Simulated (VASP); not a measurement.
Calculation: PBE GGA, VASP's PBE PAW potentials (set 64) (plane waves; VASP).

Gaps are without spin-orbit coupling.

Q: Order these relaxed crystals by band gap, smallest first: RbCl, Fm-3m (225); BaS, Fm-3m (225); Li2S, Fm-3m (225); MoTe2, P6_3/mmc (194).

A: MoTe2, P6_3/mmc (194) (0.89 eV), BaS, Fm-3m (225) (2.16 eV), Li2S, Fm-3m (225) (3.39 eV), RbCl, Fm-3m (225) (4.82 eV)
